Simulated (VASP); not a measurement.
Given:

```
Al2Au
1.0
    0.00000     3.01555     3.07683
    3.05523     0.00000     3.07683
    3.05523     3.01555     0.00000
Al Au
2 1
Direct
  0.25000   0.25000   0.25000
  0.75000   0.75000   0.75000
  0.99003   0.00996   0.00996
```

The numbers are results of PBE GGA, VASP's PBE PAW potentials (set 64) (plane waves; VASP), not measurements. Run with 400 eV cut-off, 8×8×8 Γ-centred mesh, first-order Methfessel-Paxton smearing of 0.10 eV, potentials Al Au.

Question: Give the force on each atom (eV/Å).

Answer: 
| atom | Fx | Fy | Fz |
|---|---|---|---|
| Al1 | 0.207 | 0.000 | 0.000 |
| Al2 | 0.207 | 0.000 | 0.000 |
| Au3 | -0.414 | 0.000 | 0.000 |

Question: Give the stress tensor in GPa (positive for a compressed cell).

Answer: 
```
-2.13   0.00   0.00
 0.00  -1.80   0.00
 0.00   0.00  -2.01
```
The pressure is its mean diagonal, -1.98 GPa.

The compound is AuAl2 in the fluorite structure. The cell was not relaxed at this level, atoms are displaced from their ideal sites. The electron count is odd and the run is not spin-polarised, which forces a metal.
